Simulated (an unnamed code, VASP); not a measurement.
# NiWSeS3 (2H-WSSe under 1T-NiS2, AA'): VASP beside the unnamed code, part 2 of 2

Aim: how closely do two programs agree when they are given the same cell, functional and k mesh? Of the first pair: The structure shown is the start of the unnamed-code relaxation below; VASP solves that cell, so the two are compared at the walk's first step.

VASP 6.6.1 and the unnamed code.

So far: The structure; the unnamed code: relaxation, PBE with D3(BJ); VASP: single point, PBE with D3(BJ), start cell, pair 1.

**3. VASP: single point, PBE with D3(BJ), start cell, pair 1 (continued)**

Level of this step: PBE with D3(BJ), no spin polarisation; plane waves and PAW (Se, W, S, Ni) (VASP).

Numbers of over 12 decimals in the logs are rounded to 6 here.

Parts of OUTCAR (step 3):

```text
ion  position               nearest neighbor table
   1  0.333  0.667  0.410-   2 2.70   2 2.70   2 2.70
   2  0.000  0.000  0.450-   3 2.55   3 2.55   3 2.55   1 2.70   1 2.70   1 2.70
   3  0.333  0.667  0.485-   2 2.55   2 2.55   2 2.55
   4  0.667  0.333  0.547-   6 2.16   6 2.16   6 2.16   5 2.79   5 2.79   5 2.79
   5  0.000  0.000  0.590-   6 2.16   6 2.16   6 2.16   4 2.79   4 2.79   4 2.79
   6  0.333  0.667  0.568-   4 2.16   4 2.16   4 2.16   5 2.16   5 2.16   5 2.16

  LATTYP: Found a hexagonal cell.
 ALAT       =     3.3000000000
 C/A-ratio  =    14.6188563636

 Subroutine GETGRP returns: Found  6 space group operations
 (whereof  6 operations were pure point group operations)

The static configuration has the point symmetry C_3v.

 Found     19 irreducible k-points:

   k-points           NKPTS =     19   k-points in BZ     NKDIM =     19   number of bands    NBANDS=     26

   dimension x,y,z NGX =    28 NGY =   28 NGZ =  360
   dimension x,y,z NGXF=    56 NGYF=   56 NGZF=  720

   ENCUT  =  520.0 eV  38.22 Ry    6.18 a.u.   6.14  6.14 89.70*2*pi/ulx,y,z

   NELECT =      40.0000    total number of electrons

 k-points in reciprocal lattice and weights: Automatic mesh
   0.00000000  0.00000000  0.00000000       0.007
   0.08333333 -0.00000000  0.00000000       0.042
   0.16666667  0.00000000  0.00000000       0.042
   0.25000000 -0.00000000  0.00000000       0.042
   0.33333333  0.00000000  0.00000000       0.042
   0.41666667 -0.00000000  0.00000000       0.042
   0.50000000 -0.00000000  0.00000000       0.021
   0.08333333  0.08333333  0.00000000       0.042
   0.16666667  0.08333333  0.00000000       0.083
[...]
0.33333333  0.25000000  0.00000000       0.083
   0.33333333  0.33333333  0.00000000       0.014

 dipolmoment           0.000000      0.000000      0.033966 electrons x Angstroem

 average (electrostatic) potential at core
       1 -60.9304       2 -48.8453       3 -94.1695       4 -94.7678       5 -94.7383
       6 -95.2898

 E-fermi :  -2.2952

 k-point     1 :       0.0000    0.0000    0.0000
  band No.  band energies     occupation
    ...
     16      -3.4044      2.00000
     17      -3.4044      2.00000
     18      -3.0573      2.00000
     19      -3.0573      2.00000
     20      -2.6316      1.99761
     21      -0.8318      0.00000
     22      -0.8318      0.00000
     23      -0.2656      0.00000
     24      -0.2656      0.00000
     25      -0.0438      0.00000
    ...

 k-point     2 :       0.0833   -0.0000    0.0000
  band No.  band energies     occupation
    ...
     16      -3.5315      2.00000
     17      -3.5269      2.00000
     18      -3.3225      2.00000
     19      -3.1825      2.00000
     20      -2.6124      1.99650
     21      -1.1659      0.00000
     22      -0.8585      0.00000
     23      -0.5480      0.00000
     24      -0.3266      0.00000
     25      -0.2449      0.00000
    ...

 k-point     3 :       0.1667    0.0000    0.0000
  band No.  band energies     occupation
    ...
     16      -3.8008      2.00000
     17      -3.7140      2.00000
     18      -3.5473      2.00000
     19      -3.3539      2.00000
     20      -2.5928      1.99482
     21      -1.8755      0.00045
     22      -1.0595      0.00000
     23      -0.8836      0.00000
     24      -0.5067      0.00000
     25      -0.2516      0.00000
    ...

 Edisp (eV)   -1.94474

  Total      -1.14886    -1.14886    -5.92128    -0.00000    -0.00000     0.00000
  in kB      -4.04568    -4.04568   -20.85163    -0.00000    -0.00000     0.00000
  external pressure =       -9.65 kB  Pullay stress =        0.00 kB

  energy-cutoff  :      520.00
  volume of cell :      454.97
      direct lattice vectors                 reciprocal lattice vectors
     3.300000000  0.000000000  0.000000000     0.303030303  0.174954617  0.000000000
    -1.650000000  2.857884000  0.000000000     0.000000000  0.349909234  0.000000000
     0.000000000  0.000000000 48.242226000     0.000000000  0.000000000  0.020728728

 POSITION                                       TOTAL-FORCE (eV/Angst)
 -----------------------------------------------------------------------------------
     -0.00000      1.90526     19.80000        -0.000000     -0.000000      2.917863
      0.00000      0.00000     21.71072         0.000000      0.000000     -0.123244
     -0.00000      1.90526     23.40481        -0.000000     -0.000000     -2.711834
      1.65000      0.95263     26.40481         0.000000     -0.000000     -2.339203
      0.00000      0.00000     28.44223        -0.000000      0.000000      2.314984
     -0.00000      1.90526     27.42352         0.000000     -0.000000     -0.058565
 -----------------------------------------------------------------------------------
    total drift:                               -0.000001     -0.000000      0.001235

  FREE ENERGIE OF THE ION-ELECTRON SYSTEM (eV)
  ---------------------------------------------------
  free  energy   TOTEN  =       -37.9367292387 eV

  energy  without entropy=      -37.9361365502  energy(sigma->0) =      -37.93643289

 vacuum level on the upper side and lower side of the slab         2.881         2.230

 total charge
# of ion       s       p       d       tot
------------------------------------------
    1        1.481   2.251   0.045   3.777
    2        0.482   0.514   3.894   4.891
    3        1.364   2.270   0.000   3.634
    4        1.373   2.311   0.000   3.684
    5        1.371   2.315   0.000   3.686
    6        0.554   0.859   8.404   9.817
--------------------------------------------------
tot          6.626  10.520  12.344  29.489

[... 3 further parts left out ...]
```

This run has no spin polarisation, so a moment on W and Ni, if there is one, isn't seen.

**4. Comparison**

Known differences besides the potentials themselves: the unnamed code cuts the interaction across the vacuum, VASP repeats the sheet with a dipole correction (LDIPOL); the data sets hold 66 valence electrons in the unnamed code (on its default PAW (the set named soft_2) files) and 40 in VASP; the cutoff is 420 eV in the unnamed code and 520 eV in VASP. Total energies have different zeros and are not compared.

Forces (eV/Å; atoms numbered as in POSCAR):

```tsv
atom	unnamed code x, y, z	VASP x, y, z
Se1	0.000, 0.000, 2.853	0.000, 0.000, 2.918
W2	0.000, 0.000, -0.150	0.000, 0.000, -0.123
S3	0.000, 0.000, -2.621	0.000, 0.000, -2.712
S4	0.000, 0.000, -2.388	0.000, 0.000, -2.339
S5	0.000, 0.000, 2.367	0.000, 0.000, 2.315
Ni6	0.000, 0.000, -0.060	0.000, 0.000, -0.059
```

The forces differ by 32 meV/Å r.m.s., which is 2.6 % of the r.m.s. force of 1.218 eV/Å (both taken over all components). Where the cell holds vacuum, a pressure given here is an average over it and none of the material.

**5. The unnamed code: relaxation, PBE with D3(BJ)**

This run makes the geometry at which the two programs are then compared.

The structure compared here is the end of the unnamed-code relaxation.

This is the run of step 2 again, met here at its other cell.

**6. VASP: single point, PBE with D3(BJ), relaxed cell, pair 2**

The same cell, functional, mesh and smearing now go to VASP, with its own data sets.

INCAR

```
SYSTEM = NiWSeS3
PREC = Accurate
ENCUT = 520
EDIFF = 1E-06
NELM = 120
ISMEAR = -1
SIGMA = 0.05
LREAL = .FALSE.
ALGO = Normal
GGA = PE
IVDW = 12
NBANDS = 26
LASPH = .TRUE.
LORBIT = 11
LWAVE = .FALSE.
LCHARG = .FALSE.
ISIF = 2
LDIPOL = .TRUE.
IDIPOL = 3
DIPOL = 0.5 0.5 0.509
LVHAR = .TRUE.
GGA_COMPAT = .FALSE.
EFERMI = MIDGAP
NELMDL = -8
KPAR = 2
```

POSCAR

```
NiWSeS3
1.0
    3.2628110095      0.0000000000      0.0000000000
   -1.6314055048      2.8256772220      0.0000000000
    0.0000000000      0.0000000000     48.2422255468
Se W S Ni
1 1 3 1
Direct
    0.3333333333      0.6666666667      0.4164735913
    0.0000000000      0.0000000000      0.4517855734
    0.3333333333      0.6666666667      0.4833596705
    0.6666666667      0.3333333333      0.5415510457
    0.0000000000      0.0000000000      0.5914047273
    0.3333333333      0.6666666667      0.5664059095
```

KPOINTS

```
Automatic mesh
0
Gamma
12 12 1
0 0 0
```

The projector-augmented-wave data sets are Se, W, S and Ni (PBE family, release 64).

On the command line:

```
$ mpirun -np 2 vasp_std
```

Log:

```text
[... set-up lines as in an earlier step ...]
 entering main loop
       N       E                     dE             d eps       ncg     rms          rms(c)
DAV:   1     0.324289518212E+03    0.32429E+03   -0.13721E+04   988   0.115E+03
DAV:   2     0.100209518237E+02   -0.31427E+03   -0.30217E+03  1472   0.243E+02
DAV:   3    -0.395219473409E+02   -0.49543E+02   -0.48725E+02  1294   0.108E+02
DAV:   4    -0.412533823636E+02   -0.17314E+01   -0.17196E+01  1334   0.240E+01
[...]
DAV:  34    -0.369313251483E+02   -0.25207E-05   -0.20218E-07   660   0.820E-03    0.161E-03
DAV:  35    -0.369313267944E+02   -0.16461E-05   -0.86067E-08   556   0.213E-03    0.121E-03
DAV:  36    -0.369313271963E+02   -0.40195E-06   -0.28514E-08   502   0.218E-03
   1 F= -.38974801E+02 E0= -.38972242E+02  d E =-.511832E-02
```

From OUTCAR (step 6):

```text
 Edisp (eV)   -2.04347

  Total      -0.29168    -0.29168    -0.25511     0.00000     0.00000    -0.00000
  in kB      -1.05070    -1.05070    -0.91896     0.00000     0.00000    -0.00000
  external pressure =       -1.01 kB  Pullay stress =        0.00 kB

 POSITION                                       TOTAL-FORCE (eV/Angst)
 -----------------------------------------------------------------------------------
     -0.00000      1.88378     20.09161         0.000000      0.000000      0.046282
      0.00000      0.00000     21.79514        -0.000000      0.000000      0.016993
     -0.00000      1.88378     23.31835        -0.000000      0.000000     -0.060496
      1.63141      0.94189     26.12563        -0.000000     -0.000000      0.015836
      0.00000      0.00000     28.53068         0.000000      0.000000     -0.018510
     -0.00000      1.88378     27.32468         0.000000     -0.000000     -0.000105
 -----------------------------------------------------------------------------------
    total drift:                                0.000000     -0.000000     -0.000034

  FREE ENERGIE OF THE ION-ELECTRON SYSTEM (eV)
  ---------------------------------------------------
  free  energy   TOTEN  =       -38.9748007448 eV

  energy  without entropy=      -38.9696824270  energy(sigma->0) =      -38.97224159

[... 1 part as in an earlier step ...]

[... 2 further parts left out ...]
[key lines of the parts left out:]
E-fermi :  -2.2648
```

**7. Side by side**

What differs besides the data sets and the points named for the pairs above, as far as they apply: the data sets hold 66 valence electrons in the unnamed code (on its default PAW (the set named soft_2) files) and 40 in VASP. Total energies have different zeros and are not compared.

Both answers:

```tsv
quantity	unnamed code	VASP	difference
gap on the k mesh (eV)	0.137	0.133	+0.004
```

The largest component of a force difference here is 61 meV/Å. A gap on the mesh is an upper bound, since the band edges may lie between its points; neither run holds spin-orbit coupling, which can move the band edges of a compound of W. Where the cell holds vacuum, a pressure given here is an average over it and none of the material.

**8. Results**

```
r.m.s. force difference (single point, PBE with D3(BJ), start cell, pair 1)   : 2.6 % of the r.m.s. force
r.m.s. force difference (single point, PBE with D3(BJ), relaxed cell, pair 2) : 19 meV/Å
```

What this shows: The r.m.s. force difference is 19 meV/Å (single point, PBE with D3(BJ), relaxed cell, pair 2), beyond the 12 meV/Å picked in this series as the mark of a large difference. The data sets hold unlike numbers of valence electrons (66 in the unnamed code and 40 in VASP), so part of the differences may come from the potentials. What causes the difference of the single point, PBE with D3(BJ), relaxed cell, pair 2 pair stays open here. How closely two codes agree says nothing of how well the functional describes the real material.

[Lines on the potential files, build, host, timing and source positions are cut from VASP's logs without a mark.]

[Logs are printed without paths, hosts, clocks, repeated set-up lines and the standing remarks that a program may print on its own settings, such as how far it seeks lower states.]

[Hosts, paths, dates, database ids (printed as entryN), source tags and the programs' standing remarks are cut or masked in the printed files.]

[VASP runs that did not converge can be left out without a line of their own.]
